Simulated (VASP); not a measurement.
Calculation: PBE GGA, VASP's PBE PAW potentials (set 64) (plane waves; VASP).

Input for VASP

**KPOINTS**
```
kpoints
0
Gamma
 6 6 1
```

INCAR:
```
SYSTEM = Os16
PREC = Normal; ENCUT = 400; LREAL = .FALSE.
LASPH = .TRUE.
EDIFF = 1E-5; NELM = 100; NELMIN = 4
ALGO = Normal; LMAXMIX = 6
ISMEAR = 1; SIGMA = 0.1
GGA = PE
IBRION = 2; NSW = 50; ISIF = 2
EDIFFG = -0.03
LWAVE = .TRUE.; LCHARG = .FALSE.
DIPOL = 0.5 0.5 0.5
LDIPOL = .TRUE.; IDIPOL = 3
```

**POSCAR**
```
Os16
1
    5.5108435923     0.0000000000     0.0000000000
    2.7554223008     4.7725307101     0.0000000000
    0.0000000000     0.0000000000    20.5823898804
Os
16
Direct
 -0.1666670000   0.3333330000   0.3417970000
  0.3333330000   0.3333330000   0.3417970000
 -0.1666670000   0.8333330000   0.3417970000
  0.3333330000   0.8333330000   0.3417970000
  0.0000000000   0.0000000000   0.4472660000
  0.5000000000   0.0000000000   0.4472660000
  0.0000000000   0.5000000000   0.4472660000
  0.5000000000   0.5000000000   0.4472660000
 -0.1666670000   0.3333330000   0.5527340000
  0.3333330000   0.3333330000   0.5527340000
 -0.1666670000   0.8333330000   0.5527340000
  0.3333330000   0.8333330000   0.5527340000
  0.0000000000   0.0000000000   0.6582030000
  0.5000000000   0.0000000000   0.6582030000
  0.0000000000   0.5000000000   0.6582030000
  0.5000000000   0.5000000000   0.6582030000
```

POTCAR, in this order: Os (PBE.64 set). Program: vasp_std.

The resulting files:

**OUTCAR**
```
 ion  position               nearest neighbor table
   1  0.833  0.333  0.342-   8 2.69   5 2.69   7 2.69   4 2.76   4 2.76   2 2.76   2 2.76   3 2.76
                             3 2.76
   2  0.333  0.333  0.342-   7 2.69   6 2.69   8 2.69   3 2.76   3 2.76   1 2.76   1 2.76   4 2.76
                             4 2.76
   3  0.833  0.833  0.342-   6 2.69   7 2.69   5 2.69   2 2.76   2 2.76   4 2.76   4 2.76   1 2.76
                             1 2.76
   4  0.333  0.833  0.342-   5 2.69   8 2.69   6 2.69   1 2.76   1 2.76   3 2.76   3 2.76   2 2.76
                             2 2.76
   5  0.000  0.000  0.447-  12 2.69   9 2.69  11 2.69   4 2.69   1 2.69   3 2.69   8 2.76   8 2.76
                             6 2.76   6 2.76   7 2.76   7 2.76
   6  0.500  0.000  0.447-  11 2.69  10 2.69  12 2.69   3 2.69   2 2.69   4 2.69   7 2.76   7 2.76
                             5 2.76   5 2.76   8 2.76   8 2.76
   7  0.000  0.500  0.447-  10 2.69  11 2.69   9 2.69   2 2.69   3 2.69   1 2.69   6 2.76   6 2.76
                             8 2.76   8 2.76   5 2.76   5 2.76
   8  0.500  0.500  0.447-   9 2.69  12 2.69  10 2.69   1 2.69   4 2.69   2 2.69   5 2.76   5 2.76
                             7 2.76   7 2.76   6 2.76   6 2.76
   9  0.833  0.333  0.553-   8 2.69   5 2.69   7 2.69  16 2.69  13 2.69  15 2.69  12 2.76  12 2.76
                            10 2.76  10 2.76  11 2.76  11 2.76
  10  0.333  0.333  0.553-   7 2.69   6 2.69   8 2.69  15 2.69  14 2.69  16 2.69  11 2.76  11 2.76
                             9 2.76   9 2.76  12 2.76  12 2.76
  11  0.833  0.833  0.553-   6 2.69   7 2.69   5 2.69  14 2.69  15 2.69  13 2.69  10 2.76  10 2.76
                            12 2.76  12 2.76   9 2.76   9 2.76
  12  0.333  0.833  0.553-   5 2.69   8 2.69   6 2.69  13 2.69  16 2.69  14 2.69   9 2.76   9 2.76
                            11 2.76  11 2.76  10 2.76  10 2.76
...
```

File OSZICAR:
```
       N       E                     dE             d eps       ncg     rms          rms(c)
DAV:   1     0.815309962991E+03    0.81531E+03   -0.47341E+04  1064   0.118E+03
DAV:   2    -0.687677586571E+02   -0.88408E+03   -0.81504E+03  1248   0.405E+02
DAV:   3    -0.172607626930E+03   -0.10384E+03   -0.98651E+02  1400   0.111E+02
DAV:   4    -0.181099674719E+03   -0.84920E+01   -0.81449E+01  1572   0.293E+01
DAV:   5    -0.181582683074E+03   -0.48301E+00   -0.46743E+00  1656   0.553E+00    0.560E+01
DAV:   6    -0.172189344152E+03    0.93933E+01   -0.15111E+01  1384   0.143E+01    0.247E+01
DAV:   7    -0.171183338676E+03    0.10060E+01   -0.15718E+01  1760   0.164E+01    0.715E+00
DAV:   8    -0.170013244812E+03    0.11701E+01   -0.10052E+01  1944   0.137E+01    0.185E+00
DAV:   9    -0.169945115225E+03    0.68130E-01   -0.53150E-01  1744   0.344E+00    0.674E-01
DAV:  10    -0.169935710297E+03    0.94049E-02   -0.98581E-02  1720   0.110E+00    0.500E-01
DAV:  11    -0.169933107126E+03    0.26032E-02   -0.75804E-03  1744   0.499E-01    0.267E-01
DAV:  12    -0.169932851011E+03    0.25611E-03   -0.15912E-03  1648   0.138E-01    0.123E-01
DAV:  13    -0.169932772154E+03    0.78857E-04   -0.87433E-04  1824   0.106E-01    0.318E-02
DAV:  14    -0.169932776495E+03   -0.43410E-05   -0.13699E-04  1304   0.483E-02    0.367E-02
DAV:  15    -0.169932800258E+03   -0.23763E-04   -0.10781E-04  1440   0.303E-02    0.134E-02
DAV:  16    -0.169932816348E+03   -0.16090E-04   -0.15433E-05   832   0.158E-02    0.105E-02
DAV:  17    -0.169932837872E+03   -0.21524E-04   -0.14108E-05   832   0.128E-02    0.552E-03
DAV:  18    -0.169932844644E+03   -0.67723E-05   -0.44828E-06   752   0.115E-02
   1 F= -.16993284E+03 E0= -.16993398E+03  d E =-.169933E+03
       N       E                     dE             d eps       ncg     rms          rms(c)
DAV:   1    -0.169998688226E+03   -0.65850E-01   -0.73255E+01  1064   0.266E+01    0.151E+00
DAV:   2    -0.170069326423E+03   -0.70638E-01   -0.87732E-01  1640   0.394E+00    0.160E+00
DAV:   3    -0.170056918181E+03    0.12408E-01   -0.79010E-02  1784   0.136E+00    0.114E+00
DAV:   4    -0.170053739656E+03    0.31785E-02   -0.23885E-02  1676   0.740E-01    0.575E-01
DAV:   5    -0.170051582688E+03    0.21570E-02   -0.94001E-03  1784   0.454E-01    0.765E-02
DAV:   6    -0.170051481749E+03    0.10094E-03   -0.10503E-03  1352   0.118E-01    0.565E-02
DAV:   7    -0.170051488875E+03   -0.71264E-05   -0.55235E-05  1208   0.330E-02
   2 F= -.17005149E+03 E0= -.17004539E+03  d E =-.118644E+00
       N       E                     dE             d eps       ncg     rms          rms(c)
DAV:   1    -0.170056510456E+03   -0.50287E-02   -0.25221E+00  1064   0.493E+00    0.290E-01
DAV:   2    -0.170058885110E+03   -0.23747E-02   -0.31086E-02  1696   0.742E-01    0.316E-01
DAV:   3    -0.170058289554E+03    0.59556E-03   -0.30820E-03  1796   0.279E-01    0.220E-01
DAV:   4    -0.170058150502E+03    0.13905E-03   -0.76236E-04  1600   0.127E-01    0.101E-01
DAV:   5    -0.170058059579E+03    0.90923E-04   -0.28899E-04  1656   0.781E-02    0.121E-02
DAV:   6    -0.170058061628E+03   -0.20490E-05   -0.26867E-05   896   0.217E-02
   3 F= -.17005806E+03 E0= -.17005294E+03  d E =-.125217E+00
       N       E                     dE             d eps       ncg     rms          rms(c)
DAV:   1    -0.170089771122E+03   -0.31712E-01   -0.10780E+01  1064   0.102E+01    0.582E-01
DAV:   2    -0.170093837850E+03   -0.40667E-02   -0.62301E-02  1448   0.153E+00    0.594E-01
DAV:   3    -0.170092396441E+03    0.14414E-02   -0.15844E-02  1920   0.645E-01    0.464E-01
DAV:   4    -0.170091844539E+03    0.55190E-03   -0.43392E-03  1928   0.327E-01    0.419E-01
DAV:   5    -0.170091183532E+03    0.66101E-03   -0.38018E-03  1220   0.254E-01    0.711E-02
DAV:   6    -0.170091145385E+03    0.38147E-04   -0.27874E-04  1328   0.770E-02    0.194E-02
DAV:   7    -0.170091142108E+03    0.32777E-05   -0.29272E-05   860   0.201E-02
   4 F= -.17009114E+03 E0= -.17008613E+03  d E =-.330805E-01
       N       E                     dE             d eps       ncg     rms          rms(c)
DAV:   1    -0.170101844863E+03   -0.10699E-01   -0.97456E+00  1064   0.971E+00    0.566E-01
DAV:   2    -0.170105508329E+03   -0.36635E-02   -0.56669E-02  1456   0.145E+00    0.576E-01
DAV:   3    -0.170104204396E+03    0.13039E-02   -0.14237E-02  1912   0.612E-01    0.452E-01
DAV:   4    -0.170103722482E+03    0.48191E-03   -0.40220E-03  1924   0.314E-01    0.408E-01
DAV:   5    -0.170103123436E+03    0.59905E-03   -0.35474E-03  1232   0.245E-01    0.707E-02
DAV:   6    -0.170103084219E+03    0.39218E-04   -0.27818E-04  1352   0.756E-02    0.190E-02
DAV:   7    -0.170103081599E+03    0.26195E-05   -0.26188E-05   856   0.191E-02
   5 F= -.17010308E+03 E0= -.17009818E+03  d E =-.450200E-01
```

### OUTCAR
```
------------------------ aborting loop because EDIFF is reached ----------------------------------------
  FORCE on cell =-STRESS in cart. coord.  units (eV):
  Direction    XX          YY          ZZ          XY          YZ          ZX
  --------------------------------------------------------------------------------------
  Total      -19.9643260    -19.9643274     -0.4677737     -0.0000021      0.0000000      0.0000000
  in kB      -59.0884529    -59.0884569     -1.3844706     -0.0000062      0.0000000      0.0000000
  external PRESSURE =     -39.8537935 kB  Pullay stress =       0.0000000 kB
  volume of cell :      541.33
      direct lattice vectors                 reciprocal lattice vectors
     5.510843592  0.000000000  0.000000000     0.181460421 -0.104766239  0.000000000
     2.755422301  4.772530710  0.000000000     0.000000000  0.209532439  0.000000000
     0.000000000  0.000000000 20.582389880     0.000000000  0.000000000  0.048585223
 POSITION                                       TOTAL-FORCE (eV/Angst)
 -----------------------------------------------------------------------------------
      5.51084      1.59084      7.09097         0.000000      0.000000     -0.002027
      2.75542      1.59084      7.09097        -0.000000      0.000000     -0.002027
      6.88855      3.97711      7.09097        -0.000000      0.000000     -0.002027
      4.13313      3.97711      7.09097        -0.000000     -0.000000     -0.002027
      0.00000      0.00000      9.20386         0.000000     -0.000000      0.029793
      2.75542      0.00000      9.20386        -0.000000     -0.000000      0.029793
      1.37771      2.38627      9.20386         0.000000      0.000000      0.029793
      4.13313      2.38627      9.20386        -0.000000      0.000000      0.029793
      5.51084      1.59084     11.37853        -0.000000     -0.000000     -0.029793
      2.75542      1.59084     11.37853         0.000000     -0.000000     -0.029793
      6.88855      3.97711     11.37853        -0.000000      0.000000     -0.029793
      4.13313      3.97711     11.37853         0.000000      0.000000     -0.029793
      0.00000      0.00000     13.49142         0.000000     -0.000000      0.002027
      5.51084      4.77253     13.49142         0.000000      0.000000      0.002027
      1.37771      2.38627     13.49142        -0.000000     -0.000000      0.002027
      4.13313      2.38627     13.49142         0.000000     -0.000000      0.002027
 -----------------------------------------------------------------------------------
    total drift:                                0.001283      0.000741      0.000305
  FREE ENERGIE OF THE ION-ELECTRON SYSTEM (eV)
  ---------------------------------------------------
  free  energy   TOTEN  =      -170.1030815991 eV

  energy  without entropy=     -170.0883710262  energy(sigma->0) =     -170.09817807

 reached required accuracy - stopping structural energy minimisation
```
(Selected blocks of OUTCAR.)

File CONTCAR:
```
Os16
   1.00000000000000
     5.5108435922999996    0.0000000000000000    0.0000000000000000
     2.7554223007999998    4.7725307100999999    0.0000000000000000
     0.0000000000000000    0.0000000000000000   20.5823898804000009
  Os
    16
Direct
     0.8333330000000032    0.3333330000000032    0.3445163855622159
     0.3333330000000032    0.3333330000000032    0.3445163855622159
     0.8333330000000032    0.8333330000000032    0.3445163855622159
     0.3333330000000032    0.8333330000000032    0.3445163855622159
     0.0000000000000000    0.0000000000000000    0.4471716186778210
     0.5000000000000000    0.0000000000000000    0.4471716186778210
     0.0000000000000000    0.5000000000000000    0.4471716186778210
     0.5000000000000000    0.5000000000000000    0.4471716186778210
     0.8333330000000032    0.3333330000000032    0.5528283813221792
     0.3333330000000032    0.3333330000000032    0.5528283813221792
     0.8333330000000032    0.8333330000000032    0.5528283813221792
     0.3333330000000032    0.8333330000000032    0.5528283813221792
     0.0000000000000000    0.0000000000000000    0.6554836144377842
     0.5000000000000000    1.0000000000000000    0.6554836144377842
     0.0000000000000000    0.5000000000000000    0.6554836144377842
     0.5000000000000000    0.5000000000000000    0.6554836144377842
```

The cell is a thin slab with vacuum, built from Os (hcp): (001) face.
